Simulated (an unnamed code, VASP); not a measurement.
**ZnPt2 in VASP and in the unnamed code**

INCAR

```
SYSTEM = ZnPt2
PREC = Accurate
ENCUT = 600
EDIFF = 1E-7
ISMEAR = 0
SIGMA = 0.1
LREAL = .FALSE.
LASPH = .TRUE.
NELM = 80
ALGO = Normal
ISIF = 3
LWAVE = .FALSE.
LCHARG = .FALSE.
GGA = PE
IBRION = 2
NSW = 90
EDIFFG = -0.04
```

Contents of KPOINTS:

```
Automatic mesh
0
G
  6 6 6
  0 0 0
```

POSCAR

```
ZnPt2
1.0
    0.0000000000      2.7925546437      2.7925546437
    2.7925546437      0.0000000000      2.7925546437
    2.7925546437      2.7925546437      0.0000000000
Zn Pt
1 2
Direct
    0.0000000000      0.0000000000      0.0000000000
    0.2500000000      0.2500000000      0.2500000000
    0.7500000000      0.7500000000      0.7500000000
```

Input for the unnamed code:

```yaml
crystal:
  lattice:
    - [0.0, 2.7925546437, 2.7925546437]
    - [2.7925546437, 0.0, 2.7925546437]
    - [2.7925546437, 2.7925546437, 0.0]
  atoms:
    - { symbol: Zn, position: [0.0, 0.0, 0.0] }
    - { symbol: Pt, position: [0.25, 0.25, 0.25] }
    - { symbol: Pt, position: [0.75, 0.75, 0.75] }
basis:
  ecutwfc: 420
kpoints:
  mp_grid: { grid: [6, 6, 6] }
hamiltonian:
  xc: pbe
scf:
  occupations: { method: gaussian, width: 0.1 }
  lower_state_search: "off"
output:
  forces: true
  stress: true
  eigenvalues: true
relax:
  adjacent_minimum: "off"
  f_tol: 0.04
  max_steps: 70
  cell: { stress_tol: 0.4 }
```

Alike in both runs: task relaxation of cell and atoms; functional PBE; k mesh 6 × 6 × 6; occupations gaussian, width 0.1 eV; no spin polarisation.

|  | VASP | unnamed code |
| --- | --- | --- |
| version | VASP 6.6.1 | unnamed code |
| potentials or method | VASP PAW PBE potentials, release 64 (Zn, Pt) | scalar-relativistic, plane waves, PAW |
| plane-wave cutoff (eV) | 600 | 420 |
| valence electrons in the cell | 32 | 48 |

```tsv
	VASP	unnamed code	unnamed code less VASP
gap on the k mesh at the Fermi level, each at its own relaxed structure (eV)	none	none	-
relaxed volume (Å³/atom)	16.82	16.75	-0.072
relaxed cell length with the largest relative difference (Å)	4.148	4.142	-0.0059
energy change over the relaxation (meV/atom)	-211	-204	+7.0
```

A gap of «none» marks a metal or a gap that the smearing closes. The two sets of potentials don't hold the same shells in valence.

Caveats: the volume moved by over 15 % (VASP). Spin-orbit coupling is left out, which matters for the levels of Pt.

How long it took:

- unnamed code: 4.7 s of wall time on 1 thread of an Arm Neoverse V2, started by `dft run input.yaml --threads 1 --pin off --max-ram 2560MiB --backend cpu --events-out ev --progress --plain --runs-dir out`.

Each run was timed once on a host shared with other jobs, which can slow it. The unnamed code's time covers its whole relaxation, of 3 steps. The unnamed code was a development build.
